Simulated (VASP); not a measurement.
Data:

```
FeO
1.0
    4.40175     2.27379     2.27379
    2.27379     4.40175     2.27379
    2.27379     2.27379     4.40175
Fe O
2 2
Direct
  0.00000   0.00000   0.00000
  0.50000   0.50000   0.50000
  0.25000   0.25000   0.25000
  0.75000   0.75000   0.75000
```
Starting moments (μB, in the order of the record's atoms Fe Fe O O): 3.8 -3.8 0.0 0.0.

Level of theory: PBE GGA + U (Dudarev), VASP's PBE PAW potentials (set 64) (plane waves; VASP). Numerical set-up: 520 eV cut-off, 13×13×13 Γ-centred mesh, tetrahedra with Blöchl corrections, potentials Fe O, U − J: Fe 5.30 eV.

### Question
Tabulate the total density of states (states/eV per cell) against energy (eV; zero at the valence-band maximum or, without a gap, the Fermi level).

### Answer

```
E (eV)  DOS (states/eV)
------  ---------------
-9.90              0.00
-9.61              0.00
-9.21              0.00
-8.91              0.00
-8.52              0.19
-8.22              1.28
-7.83              3.25
-7.53              4.87
-7.14              3.27
-6.84              5.29
-6.45              2.41
-6.15              1.99
-5.76              2.49
-5.46              5.12
-5.16              3.77
-4.77              4.06
-4.47              2.61
-4.08              3.05
-3.78              2.59
-3.39              2.35
-3.09              3.95
-2.69              6.37
-2.40              0.43
-2.00              0.00
-1.71              0.00
-1.31              0.00
-1.02              0.00
-0.72              0.00
-0.33              3.86
-0.03              2.71
0.36               4.31
0.66               1.92
1.06               0.05
1.35               0.08
1.75               0.19
2.04               0.54
2.44               2.38
2.73               3.96
3.13               2.06
3.43               6.53
```
Within 2 eV below the Fermi level the largest weight inside VASP's projection spheres is Fe d.

The compound is FeO in the rock salt, AFM-II order structure. It was relaxed first. A gapless solution with U can be a metastable orbital state.
